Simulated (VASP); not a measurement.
Here is the system:

```
CdTe
1.0
    4.61592     0.00000     0.00000
   -2.30796     3.99751     0.00000
    0.00000     0.00000    10.45264
Cd Te
3 3
Direct
  0.00000   0.49362   0.66667
  0.50638   0.50638   0.00000
  0.49362   0.00000   0.33333
  0.00000   0.49715   0.16667
  0.50285   0.50285   0.50000
  0.49715   0.00000   0.83333
```

Method: PBE GGA, VASP's PBE PAW potentials (set 64) (plane waves; VASP). Settings: 400 eV cut-off, Gaussian smearing of 0.050 eV, potentials Cd Te.

Unless said otherwise, spin-orbit coupling is left out, though it shifts the bands of the heavy elements here.

Give the energies of bands 19 to 31 at the high-symmetry points, in eV from the valence-band maximum.

```tsv
band	Γ	M	K	A	L	H
19	-3.83	-4.68	-4.29	-4.64	-4.58	-4.67
20	-3.83	-4.41	-4.29	-2.04	-4.52	-3.68
21	-1.82	-3.36	-3.49	-2.04	-3.17	-3.68
22	-0.56	-2.52	-3.46	-1.44	-2.65	-2.56
23	-0.56	-2.04	-2.20	-1.44	-2.11	-2.56
24	-0.55	-1.51	-2.20	-0.57	-1.47	-2.39
25	-0.55	-1.31	-1.57	-0.46	-1.43	-2.39
26	-0.38	-1.06	-1.07	-0.46	-1.18	-1.45
27	-0.03	-0.99	-1.07	0.00	-0.93	-0.61
28	0.02	1.64	1.08	1.70	1.24	2.50
29	2.45	1.75	2.76	1.70	2.24	2.50
30	2.45	2.42	2.76	2.59	2.81	2.72
31	4.02	2.98	4.63	3.46	3.06	3.94
```

The gap is indirect, 0.02 eV, from the valence maximum at A to the conduction minimum at Γ.

The structure comes from a computed database's CdTe entry (P3_121); how it stands against other phases isn't given here. It was relaxed first.
